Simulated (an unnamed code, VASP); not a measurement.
# TaV2 (TaV2 in the C11b ordering) in two plane-wave programs, part 2 of 2

Wanted: the spread between two codes on one cell, functional and k mesh. The cell is generated by rule, not measured, and may not be a known phase. The cell is taken from a series of runs on this material, whose earlier steps may have relaxed, scaled, displaced or heated it; both programs get it as it stands.

VASP 6.6.1 and the unnamed code.

So far: The starting structure; the unnamed code: relaxation of cell and atoms, PBEsol; VASP: relaxation of cell and atoms, PBEsol.

### 3. VASP: relaxation of cell and atoms, PBEsol (continued)

Level of this step: VASP Kohn-Sham DFT of a periodic cell, PBEsol, VASP PAW PBE potentials, recommended, no spin polarisation; plane waves and PAW (Ta_pv, V_sv); invented cell (VASP).

Numbers of over 12 decimals in the logs are rounded to 6 here.

From OUTCAR (step 3):

```text
 ion  position               nearest neighbor table
   1  0.000  0.000  0.000-   2 2.70   3 2.70   2 2.70   3 2.70   3 2.70   2 2.70   3 2.70   2 2.70
                             3 3.12   2 3.12
   2  0.667  0.667  0.667-   3 2.70   1 2.70   1 2.70   1 2.70   3 2.70   3 2.70   1 2.70   3 2.70
                             1 3.12
   3  0.333  0.333  0.333-   2 2.70   1 2.70   1 2.70   1 2.70   2 2.70   2 2.70   1 2.70   2 2.70
                             1 3.12

----------------------------------------------------------------------------------------

  volume of cell :      45.6759

  direct lattice vectors                    reciprocal lattice vectors
     3.122710000  0.000000000  0.000000000     0.320234668  0.000000000 -0.106745117
     0.000000000  3.122710000  0.000000000     0.000000000  0.320234668 -0.106745117
     1.561360000  1.561360000  4.684070000     0.000000000  0.000000000  0.213489551

 Following reciprocal coordinates:
            Coordinates               Weight
  0.000000  0.000000  0.000000      1.000000
  0.166667  0.000000  0.000000      8.000000
  0.333333  0.000000  0.000000      8.000000
  0.500000  0.000000  0.000000      4.000000
  0.166667  0.166667  0.000000      8.000000
  0.333333  0.166667  0.000000     16.000000
  0.500000  0.166667  0.000000     16.000000
 -0.333333  0.166667 -0.000000     16.000000
 -0.166667  0.166667  0.000000      4.000000
  0.333333  0.333333  0.000000      8.000000
  0.500000  0.333333  0.000000     16.000000
 -0.333333  0.333333  0.000000      4.000000
  0.500000  0.500000  0.000000      2.000000
  0.000000  0.000000  0.166667      2.000000
  0.333333  0.000000  0.166667      4.000000
  0.500000  0.000000  0.166667      8.000000
 -0.333333  0.000000  0.166667      8.000000
 -0.166667  0.000000  0.166667      8.000000
  0.333333  0.333333  0.166667      8.000000
  0.500000  0.333333  0.166667      8.000000
[...]
16       7.5886      2.00000
     17       7.8807      2.00000
     18       8.0170      1.99712
     19       8.7442      0.00000
     20       8.9497      0.00000
     21       8.9798      0.00000
     22       9.6263      0.00000

 k-point    16 :       0.5000    0.0000    0.1667
  band No.  band energies     occupation
      1     -54.9766      2.00000
      2     -54.9745      2.00000
      3     -29.3024      2.00000
      4     -29.2792      2.00000
      5     -28.8831      2.00000
      6     -28.8802      2.00000
      7     -28.7785      2.00000
      8     -28.7446      2.00000
      9     -25.5844      2.00000
     10     -25.2772      2.00000
     11     -25.1284      2.00000
     12       4.2693      2.00000
     13       4.6775      2.00000
     14       5.4835      2.00000
     15       7.1729      2.00000
     16       7.3727      2.00000
     17       7.5936      2.00000
     18       7.9798      1.99955
     19       8.8140      0.00000
     20       9.1483      0.00000
     21       9.6038      0.00000
     22      10.1376      0.00000

 k-point    17 :      -0.3333    0.0000    0.1667
  band No.  band energies     occupation
      1     -55.0323      2.00000
      2     -54.9252      2.00000
      3     -29.2714      2.00000
      4     -29.2186      2.00000
      5     -28.9919      2.00000
      6     -28.7934      2.00000
      7     -28.7800      2.00000
      8     -28.7493      2.00000
      9     -25.4791      2.00000
     10     -25.2947      2.00000
     11     -25.1346      2.00000
     12       3.5684      2.00000
     13       4.5675      2.00000
     14       5.8508      2.00000
     15       6.1658      2.00000
     16       7.2846      2.00000
     17       7.7676      2.00000
     18       8.0393      1.99232
     19       8.5809      0.00000
     20       9.7587      0.00000
     21       9.7777      0.00000
     22      10.3307      0.00000

 k-point    18 :      -0.1667    0.0000    0.1667
  band No.  band energies     occupation
      1     -55.0785      2.00000
      2     -54.8916      2.00000
      3     -29.1797      2.00000
      4     -29.1650      2.00000
      5     -29.0751      2.00000
      6     -28.8301      2.00000
      7     -28.7152      2.00000
      8     -28.7136      2.00000
      9     -25.3230      2.00000
     10     -25.2647      2.00000
     11     -25.1479      2.00000
     12       2.0146      2.00000
     13       4.8367      2.00000
     14       5.4174      2.00000
     15       5.6487      2.00000
     16       7.3560      2.00000
     17       8.0895      1.94937
     18       8.4336      0.00360
     19       8.4371      0.00307
     20       9.6481      0.00000
     21       9.7679      0.00000
     22      10.4206      0.00000

 [... further k-points ...]

------------------------ aborting loop because EDIFF is reached ----------------------------------------

  FORCE on cell =-STRESS in cart. coord.  units (eV):
  Direction    XX          YY          ZZ          XY          YZ          ZX
  --------------------------------------------------------------------------------------
  augment   168.25687   168.25687   168.09753     0.00007     0.00016     0.00016
  -------------------------------------------------------------------------------------
  Total        0.0201681      0.0201681      0.0273716      0.0000000      0.0000000      0.0000000
  in kB        0.7395226      0.7395226      1.0036598      0.0000000      0.0000010      0.0000010
  external PRESSURE =       0.8275683 kB  Pullay stress =       0.0000000 kB

 VOLUME and BASIS-vectors are now :
 -----------------------------------------------------------------------------
  energy-cutoff  :      600.00
  volume of cell :       43.69
      direct lattice vectors                 reciprocal lattice vectors
     3.050530144  0.000000000  0.000000005     0.327811873  0.000000000 -0.106487157
     0.000000000  3.050530144  0.000000005     0.000000000  0.327811873 -0.106487157
     1.525269965  1.525269965  4.695416982    -0.000000000 -0.000000000  0.212973630

 POSITION                                       TOTAL-FORCE (eV/Angst)
 -----------------------------------------------------------------------------------
      0.00000      0.00000      0.00000        -0.000000     -0.000000      0.000000
      3.05053      3.05053      3.01964        -0.000000     -0.000000     -0.010882
      1.52527      1.52527      1.67578         0.000000      0.000000      0.010882
 -----------------------------------------------------------------------------------
    total drift:                                0.000000     -0.000000     -0.000000

  FREE ENERGIE OF THE ION-ELECTRON SYSTEM (eV)
  ---------------------------------------------------
  free  energy   TOTEN  =       -31.7566675534 eV

  energy  without entropy=      -31.7365226813  energy(sigma->0) =      -31.74659512

 reached required accuracy - stopping structural energy minimisation

[... 6 further parts left out ...]
```

### 4. Comparison

Known differences besides the potentials themselves: the data sets hold 39 valence electrons in the unnamed code (on its default PAW (the set named soft_2) files) and 37 in VASP; the cutoff is 420 eV in the unnamed code and 600 eV in VASP; the unnamed code makes its cores anew for this functional, VASP keeps those of its PBE data sets; the unnamed code adds a Pulay correction to the stress that steers its cell, VASP none. Total energies have different zeros and are not compared.

Both answers:

```
                                         quantity  unnamed  VASP  difference
                                      volume (Å³)   43.69  43.69     +0.00 %
edge a after relaxation, in the typed setting (Å)   3.051  3.050     +0.00 %
edge c after relaxation, in the typed setting (Å)   5.167  5.167     -0.01 %
```

### 5. Outcome

* difference in edge c after relaxation, in the typed setting (relaxation of cell and atoms, PBEsol): -0.0077 %

**Reading.** The difference in edge c after relaxation, in the typed setting is -0.0077 % (relaxation of cell and atoms, PBEsol), within the 1.2 % picked in this series as the mark of a large difference, as far as the stopping tolerances let one tell. The data sets hold unlike numbers of valence electrons (39 in the unnamed code and 37 in VASP), so part of the differences may come from the potentials. Such differences can come from data sets, numerical settings and the points named under the comparisons, not from the functional's error against experiment.

Wall times of the underlying runs (cell relaxation, PBEsol, TaV2, 3 atoms, k-mesh 6×6×6), on shared hosts:

| program | cutoff | hardware | wall time |
| --- | --- | --- | --- |
| VASP | 600 eV | 1 MPI rank of an x86-64 processor (model not recorded) | not given |
| unnamed code | 420 eV | 4 threads of Intel Xeon Platinum 8375C at 2.90GHz (Ice Lake) | 3.8 s |

[Lines on the potential files, build, host, timing and source positions are cut from VASP's logs without a mark.]

[Logs are printed without paths, hosts, clocks, repeated set-up lines and the standing remarks that a program may print on its own settings, such as how far it seeks lower states.]

[Hosts, paths, dates, database ids (printed as entryN), source tags and the programs' standing remarks are cut or masked in the printed files.]

[VASP runs that did not converge can be left out without a line of their own.]
